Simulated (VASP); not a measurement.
All values below come from PBE GGA, VASP's PBE PAW potentials (set 64) (plane waves; VASP 6.6.1).

Input for VASP

**INCAR**
```
ALGO  =  Normal
EDIFF  =  1E-6
EDIFFG  =  -0.02
ENCUT  =  400
GGA  =  PE
IBRION  =  2
ISIF  =  3
ISMEAR  =  1
LASPH  =  .TRUE.
LCHARG  =  .FALSE.
LMAXMIX  =  4
LREAL  =  Auto
LWAVE  =  .FALSE.
NELM  =  100
NSW  =  60
PREC  =  Accurate
SIGMA  =  0.1
SYSTEM  =  Ge14Si2
```

**KPOINTS**
```
K-points
0
Gamma
4 4 4
```

File POSCAR:
```
Ge14Si2
1
   -0.0000000000     5.7059956268     5.7059956268
    5.7059956268     0.0000000000     5.7059956268
    5.7055583408     5.7055583408     0.0004372860
Ge Si
14 2
Direct
  0.9943613330   0.0019730764   0.0016925142
  0.1230269236   0.1306386670   0.1233074858
  0.9998286799   0.0001656468   0.5001769934
  0.1248343532   0.1251713201   0.6248230066
  0.1230269236   0.6230269236   0.1233074858
  0.9998286799   0.4998286799   0.5001769934
  0.1231820693   0.6231820693   0.6304537922
  0.5019730764   0.0019730764   0.0016925142
  0.5018179307   0.0018179307   0.4945462078
  0.6251713201   0.1251713201   0.6248230066
  0.5019730764   0.4943613330   0.0016925142
  0.6306386670   0.6230269236   0.1233074858
  0.5001656468   0.4998286799   0.5001769934
  0.6251713201   0.6248343532   0.6248230066
  0.9999768864   0.4999768864   0.0000693409
  0.6250231136   0.1250231136   0.1249306591
```

POTCAR, in this order: Ge_d Si (PBE.64 set). Program: vasp_std.

The resulting files:

OSZICAR:
```
       N       E                     dE             d eps       ncg     rms          rms(c)
DAV:   1     0.275591970568E+04    0.27559E+04   -0.74720E+04  3668   0.386E+03
DAV:   2     0.509867390451E+03   -0.22461E+04   -0.21743E+04  3172   0.101E+03
DAV:   3    -0.101432967300E+02   -0.52001E+03   -0.49399E+03  3322   0.255E+02
DAV:   4    -0.716742966901E+02   -0.61531E+02   -0.59520E+02  3626   0.935E+01
DAV:   5    -0.744831057900E+02   -0.28088E+01   -0.27768E+01  3542   0.217E+01    0.945E+00
DAV:   6    -0.741100896169E+02    0.37302E+00   -0.98624E-01  4446   0.468E+00    0.544E+00
DAV:   7    -0.738702974988E+02    0.23979E+00   -0.49452E-01  3486   0.543E+00    0.498E-01
DAV:   8    -0.738823241966E+02   -0.12027E-01   -0.75259E-02  3766   0.595E+00    0.317E-01
DAV:   9    -0.738868598034E+02   -0.45356E-02   -0.17405E-02  4464   0.134E+00    0.175E-01
DAV:  10    -0.738886006893E+02   -0.17409E-02   -0.50381E-03  3480   0.398E-01    0.607E-02
DAV:  11    -0.738888857108E+02   -0.28502E-03   -0.37428E-04  3918   0.429E-01    0.253E-02
DAV:  12    -0.738889484349E+02   -0.62724E-04   -0.21061E-04  3672   0.792E-02    0.788E-03
DAV:  13    -0.738889525707E+02   -0.41358E-05   -0.22586E-05  3774   0.969E-02    0.358E-03
DAV:  14    -0.738889542667E+02   -0.16960E-05   -0.13612E-05  3344   0.660E-02    0.188E-03
DAV:  15    -0.738889553031E+02   -0.10363E-05   -0.81633E-06  2926   0.389E-02    0.100E-03
DAV:  16    -0.738889554597E+02   -0.15660E-06   -0.31690E-06  2792   0.223E-02
   1 F= -.73888955E+02 E0= -.73888792E+02  d E =-.738890E+02
       N       E                     dE             d eps       ncg     rms          rms(c)
DAV:   1    -0.738916818993E+02   -0.27266E-02   -0.21879E-01  4902   0.217E+00    0.290E-01
DAV:   2    -0.738902335401E+02    0.14484E-02   -0.56935E-03  3742   0.496E-01    0.149E-01
DAV:   3    -0.738896285985E+02    0.60494E-03   -0.13001E-03  4120   0.369E-01    0.373E-02
DAV:   4    -0.738896125644E+02    0.16034E-04   -0.27002E-04  3372   0.309E-01    0.233E-02
DAV:   5    -0.738895980281E+02    0.14536E-04   -0.57696E-05  5464   0.120E-01    0.121E-02
DAV:   6    -0.738895937389E+02    0.42892E-05   -0.19598E-05  3068   0.521E-02    0.409E-03
DAV:   7    -0.738895932627E+02    0.47618E-06   -0.52973E-06  3048   0.170E-02
   2 F= -.73889593E+02 E0= -.73889402E+02  d E =-.637803E-03
```

File OUTCAR:
```
------------------------ aborting loop because EDIFF is reached ----------------------------------------
  FORCE on cell =-STRESS in cart. coord.  units (eV):
  Direction    XX          YY          ZZ          XY          YZ          ZX
  --------------------------------------------------------------------------------------
  Total        0.1870676      0.1870676      0.1870676      0.0164476     -0.0164476     -0.0164476
  in kB        0.8058758      0.8058758      0.8058758      0.0708554     -0.0708554     -0.0708554
  external PRESSURE =       0.8058758 kB  Pullay stress =       0.0000000 kB
  volume of cell :      371.91
      direct lattice vectors                 reciprocal lattice vectors
    -0.000000000  5.708097492  5.708097492    -0.087599098  0.087590622  0.087599098
     5.708097492 -0.000000000  5.708097492     0.087590622 -0.087599098  0.087599098
     5.707545192  5.707545192  0.000552299     0.087607575  0.087607575 -0.087607575
 POSITION                                       TOTAL-FORCE (eV/Angst)
 -----------------------------------------------------------------------------------
      0.01982      5.68725      5.68828        -0.006703      0.013106      0.006703
      1.44780      1.40714      1.44691        -0.013106      0.006703     -0.006703
      2.85496      8.56155      5.70870        -0.003700     -0.001377      0.001377
      4.28105      4.27954      1.42704         0.001377      0.003700     -0.001377
      4.26118      1.40714      4.26029         0.006703      0.006703      0.013106
      5.70750      8.56155      8.56123        -0.001377     -0.001377      0.003700
      7.15464      4.30059      4.26155        -0.006513     -0.006513      0.006513
      0.01982      2.87387      2.87490        -0.006703     -0.006703     -0.013106
      2.83391      5.68796      2.87419         0.006513      0.006513     -0.006513
      4.28105      7.13510      4.28261         0.001377      0.001377     -0.003700
      2.83320      2.87387      5.68828         0.013106     -0.006703      0.006703
      4.26118      4.30185      7.15501         0.006703     -0.013106     -0.006703
      5.70750      5.70901      5.70870        -0.001377     -0.003700      0.001377
      7.13359      7.13510      7.13514         0.003700      0.001377     -0.001377
      2.85452      5.70857      8.56167         0.002402      0.002402     -0.002402
      1.42648      4.28053      4.28162        -0.002402     -0.002402      0.002402
 -----------------------------------------------------------------------------------
    total drift:                                0.000018      0.000018      0.000036
  FREE ENERGIE OF THE ION-ELECTRON SYSTEM (eV)
  ---------------------------------------------------
  free  energy   TOTEN  =       -73.8895932627 eV

  energy  without entropy=      -73.8890196348  energy(sigma->0) =      -73.88940205

 reached required accuracy - stopping structural energy minimisation
```
(Selected blocks of OUTCAR.)

File CONTCAR:
```
Ge14Si2
   1.00000000000000
    -0.0000000000000000    5.7080974915538167    5.7080974915538167
     5.7080974915538167   -0.0000000000000000    5.7080974915538167
     5.7075451923693832    5.7075451923693832    0.0005522991844332
  Ge              Si
    14     2
Direct
     0.9947014042383020    0.0018262342282438    0.0016461273052104
     0.1231737657717562    0.1302985957616980    0.1233538726947896
     0.9998959737353549    0.0001609568715734    0.5000470956577098
     0.1248390431284266    0.1251040262646451    0.6249529043422902
     0.1231737657717562    0.6231737657717562    0.1233538726947896
     0.9998959737353549    0.4998959737353548    0.5000470956577098
     0.1232598162144494    0.6232598162144494    0.6302205514566538
     0.5018262342282438    0.0018262342282438    0.0016461273052104
     0.5017401837855506    0.0017401837855507    0.4947794485433463
     0.6251040262646451    0.1251040262646451    0.6249529043422902
     0.5018262342282438    0.4947014042383020    0.0016461273052104
     0.6302985957616980    0.6231737657717562    0.1233538726947896
     0.5001609568715734    0.4998959737353548    0.5000470956577098
     0.6251040262646451    0.6248390431284266    0.6249529043422902
     0.9999585117708748    0.4999585117708749    0.0001244647873701
     0.6250414882291252    0.1250414882291251    0.1248755352126299
```
